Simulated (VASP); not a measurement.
Computed with rev-vdW-DF2, VASP's PBE PAW potentials (set 64) (plane waves; VASP).

VASP ran on this input.

### INCAR
```
# general
SYSTEM  =Ho
PREC    =Accurate
ENCUT   =520   # plane-wave cut-off (eV)
LREAL   =F   # projection in real space or not
LASPH   =T

# electronic loop
EDIFF   =1E-6
NELM    =100   # most electronic steps
ALGO    =Normal   # blocked Davidson
LMAXMIX =6   # l cut-off of mixed one-centre charges

# smearing
ISMEAR  =1   # Methfessel-Paxton
SIGMA   =0.1

# functional
GGA     =MK
LUSE_VDW=T
AGGAC   =0.0
PARAM1  =0.1234568
PARAM2  =0.7114
ZAB_VDW =-1.8867

# ions
IBRION  =2
NSW     =60
ISIF    =3   # ions, shape and volume
EDIFFG  =-0.01

# output
LWAVE   =F
LCHARG  =F
```

### KPOINTS
```
Automatic mesh
0
Gamma
11 11 6
0 0 0
```

File POSCAR:
```
Ho
1.0
  1.7900000000  -3.1003710000   0.0000000000
  1.7900000000   3.1003710000   0.0000000000
  0.0000000000   0.0000000000   5.6200000000
Ho
2
direct
  0.3333330000   0.6666670000   0.2500000000
  0.6666670000   0.3333330000   0.7500000000
```

POTCAR, in this order: Ho_3 (PBE.64 set). Program: vasp_std.

What VASP printed:

**OSZICAR**
```
       N       E                     dE             d eps       ncg     rms          rms(c)
DAV:   1     0.932685738078E+02    0.93269E+02   -0.82118E+03  1842   0.128E+03
DAV:   2     0.653787833308E+00   -0.92615E+02   -0.91120E+02  2356   0.560E+02
DAV:   3    -0.430062887676E+01   -0.49544E+01   -0.47573E+01  2795   0.977E+01
DAV:   4    -0.451904286318E+01   -0.21841E+00   -0.21060E+00  2840   0.132E+01
DAV:   5    -0.452507643415E+01   -0.60336E-02   -0.60081E-02  2729   0.242E+00    0.238E+01
DAV:   6    -0.453421004870E+01   -0.91336E-02   -0.23591E-02  2838   0.202E+00    0.142E+01
DAV:   7    -0.454691015985E+01   -0.12700E-01   -0.42108E-02  2686   0.282E+00    0.292E-01
DAV:   8    -0.454684831554E+01    0.61844E-04   -0.24083E-03  2405   0.535E-01    0.708E-02
DAV:   9    -0.454688439457E+01   -0.36079E-04   -0.21585E-04  2780   0.168E-01    0.333E-02
DAV:  10    -0.454688169125E+01    0.27033E-05   -0.28916E-05  2795   0.576E-02    0.447E-02
DAV:  11    -0.454688273456E+01   -0.10433E-05   -0.28215E-06  2114   0.146E-02    0.377E-03
DAV:  12    -0.454688288748E+01   -0.15292E-06   -0.21850E-07  1372   0.731E-03
   1 F= -.45468829E+01 E0= -.45478104E+01  d E =-.454688E+01
       N       E                     dE             d eps       ncg     rms          rms(c)
DAV:   1    -0.468135817823E+01   -0.13448E+00   -0.24636E+00  2333   0.155E+01    0.220E+00
DAV:   2    -0.460080925574E+01    0.80549E-01   -0.22190E-01  2374   0.621E+00    0.965E-01
DAV:   3    -0.456020827757E+01    0.40601E-01   -0.82199E-02  2536   0.358E+00    0.351E-01
DAV:   4    -0.455947359771E+01    0.73468E-03   -0.66347E-03  2528   0.101E+00    0.263E-01
DAV:   5    -0.455948494709E+01   -0.11349E-04   -0.72150E-04  2444   0.292E-01    0.257E-02
DAV:   6    -0.455946622820E+01    0.18719E-04   -0.64450E-05  2890   0.110E-01    0.149E-02
DAV:   7    -0.455946082437E+01    0.54038E-05   -0.70861E-06  2358   0.285E-02    0.317E-03
DAV:   8    -0.455946066614E+01    0.15823E-06   -0.39195E-07  1187   0.124E-02
   2 F= -.45594607E+01 E0= -.45602526E+01  d E =-.125778E-01
       N       E                     dE             d eps       ncg     rms          rms(c)
DAV:   1    -0.456249424324E+01   -0.30334E-02   -0.53142E-02  2305   0.222E+00    0.335E-01
DAV:   2    -0.456079052556E+01    0.17037E-02   -0.50709E-03  2474   0.100E+00    0.141E-01
DAV:   3    -0.455991584801E+01    0.87468E-03   -0.15930E-03  2536   0.503E-01    0.484E-02
DAV:   4    -0.455988561184E+01    0.30236E-04   -0.17234E-04  2569   0.165E-01    0.356E-02
DAV:   5    -0.455988378340E+01    0.18284E-05   -0.15125E-05  2408   0.418E-02    0.405E-03
DAV:   6    -0.455988334040E+01    0.44300E-06   -0.80432E-07  1142   0.169E-02
   3 F= -.45598833E+01 E0= -.45607299E+01  d E =-.130005E-01
       N       E                     dE             d eps       ncg     rms          rms(c)
DAV:   1    -0.455991498302E+01   -0.31200E-04   -0.67368E-04  2278   0.255E-01    0.397E-02
DAV:   2    -0.455989271817E+01    0.22265E-04   -0.68397E-05  2558   0.118E-01    0.166E-02
DAV:   3    -0.455988123520E+01    0.11483E-04   -0.20512E-05  2556   0.571E-02    0.551E-03
DAV:   4    -0.455988064062E+01    0.59458E-06   -0.16523E-06  1197   0.194E-02
   4 F= -.45598806E+01 E0= -.45607329E+01  d E =-.129978E-01
       N       E                     dE             d eps       ncg     rms          rms(c)
DAV:   1    -0.456197660322E+01   -0.20954E-02   -0.69093E-02  2443   0.239E+00    0.179E-01
DAV:   2    -0.456103143899E+01    0.94516E-03   -0.17110E-03  2615   0.472E-01    0.111E-01
DAV:   3    -0.456058062058E+01    0.45082E-03   -0.55521E-04  2935   0.237E-01    0.546E-02
DAV:   4    -0.456057492949E+01    0.56911E-05   -0.85407E-05  2699   0.778E-02    0.267E-02
DAV:   5    -0.456057492525E+01    0.42392E-08   -0.41118E-06  1855   0.218E-02
   5 F= -.45605749E+01 E0= -.45616701E+01  d E =-.694285E-03
       N       E                     dE             d eps       ncg     rms          rms(c)
DAV:   1    -0.456302579287E+01   -0.24509E-02   -0.10948E-01  2433   0.301E+00    0.233E-01
DAV:   2    -0.456154365972E+01    0.14821E-02   -0.26951E-03  2618   0.592E-01    0.133E-01
DAV:   3    -0.456083061767E+01    0.71304E-03   -0.88410E-04  2945   0.298E-01    0.607E-02
DAV:   4    -0.456082181259E+01    0.88051E-05   -0.13735E-04  2699   0.983E-02    0.310E-02
DAV:   5    -0.456082191892E+01   -0.10633E-06   -0.69551E-06  2267   0.277E-02
   6 F= -.45608219E+01 E0= -.45622093E+01  d E =-.941278E-03
```

**OUTCAR**
```
------------------------ aborting loop because EDIFF is reached ----------------------------------------
  FORCE on cell =-STRESS in cart. coord.  units (eV):
  Direction    XX          YY          ZZ          XY          YZ          ZX
  --------------------------------------------------------------------------------------
  Total       -0.0139025     -0.0139025      0.0114197      0.0000000     -0.0000000      0.0000000
  in kB       -0.3696156     -0.3696156      0.3036076      0.0000000     -0.0000000      0.0000000
  external PRESSURE =      -0.1452079 kB  Pullay stress =       0.0000000 kB
  volume of cell :       60.26
      direct lattice vectors                 reciprocal lattice vectors
     1.782266340 -3.086975907 -0.000000000     0.280541684 -0.161970814  0.000000000
     1.782266340  3.086975907 -0.000000000     0.280541684  0.161970814 -0.000000000
    -0.000000000  0.000000000  5.476671412     0.000000000 -0.000000000  0.182592660
 POSITION                                       TOTAL-FORCE (eV/Angst)
 -----------------------------------------------------------------------------------
      1.78227      1.02899      1.36917        -0.000000      0.000000      0.000000
      1.78227     -1.02899      4.10750         0.000000     -0.000000      0.000000
 -----------------------------------------------------------------------------------
    total drift:                               -0.000002      0.000088     -0.000011
  FREE ENERGIE OF THE ION-ELECTRON SYSTEM (eV)
  ---------------------------------------------------
  free  energy   TOTEN  =        -4.5608219189 eV

  energy  without entropy=       -4.5649839653  energy(sigma->0) =       -4.56220927

 reached required accuracy - stopping structural energy minimisation
```
(Selected blocks of OUTCAR.)

**CONTCAR**
```
Ho
   1.00000000000000
     1.7822663398654317   -3.0869759069961487   -0.0000000000000000
     1.7822663398654317    3.0869759069961487   -0.0000000000000000
    -0.0000000000000000    0.0000000000000000    5.4766714122556195
  Ho
     2
Direct
     0.3333330000000032    0.6666669999999968    0.2500000000000000
     0.6666669999999968    0.3333330000000032    0.7500000000000000
```

File OUTCAR:
```
 val. band max:        3.0847649818   @ k =   0.2727   0.0909   0.0000

 cond. band min:       3.1295350914   @ k =   0.4545   0.0909   0.3333


 Fermi energy:         3.0907033956

 k-point     1 :       0.0000    0.0000    0.0000
  band No.  band energies     occupation
      1     -21.2444      2.00000
      2     -20.6440      2.00000
      3     -20.6440      2.00000
      4     -20.5171      2.00000
      5     -20.5171      2.00000
      6     -20.4516      2.00000
      7      -2.2984      2.00000
      8       0.8144      2.00000
      9       4.5122     -0.00000
     10       4.9030     -0.00000
     11       4.9030     -0.00000
     12       5.4870      0.00000
     13       5.6832      0.00000

 k-point     2 :       0.0909    0.0000    0.0000
  band No.  band energies     occupation
      1     -21.2257      2.00000
      2     -20.6794      2.00000
      3     -20.6567      2.00000
      4     -20.5551      2.00000
      5     -20.5212      2.00000
      6     -20.4615      2.00000
      7      -2.0964      2.00000
      8       1.0066      2.00000
      9       4.2474     -0.00000
     10       4.4518     -0.00000
     11       5.0944      0.00000
     12       5.4491      0.00000
     13       5.8233      0.00000

 k-point     3 :       0.1818    0.0000    0.0000
  band No.  band energies     occupation
      1     -21.1726      2.00000
      2     -20.7749      2.00000
      3     -20.6894      2.00000
      4     -20.6540      2.00000
      5     -20.5332      2.00000
      6     -20.4909      2.00000
      7      -1.5249      2.00000
      8       1.5028      2.00000
      9       3.6187     -0.00000
     10       3.7742     -0.00000
     11       4.9694     -0.00000
     12       5.4530      0.00000
     13       5.4579      0.00000

 k-point     4 :       0.2727    0.0000    0.0000
  band No.  band energies     occupation
      1     -21.0937      2.00000
      2     -20.9007      2.00000
      3     -20.7766      2.00000
...
```

The 4f electrons are frozen in the core of the lanthanide potential, so 4f levels and their magnetism are missing. Ho is a metal: the printed band maximum and minimum are only the levels next to the Fermi energy on this k-mesh, not the edges of a gap. Energy and stress use the plane-wave basis of the starting cell.

The crystal is elemental Ho in the hcp structure. This run relaxes it. Symmetry was kept, so distortions that lower it aren't found.
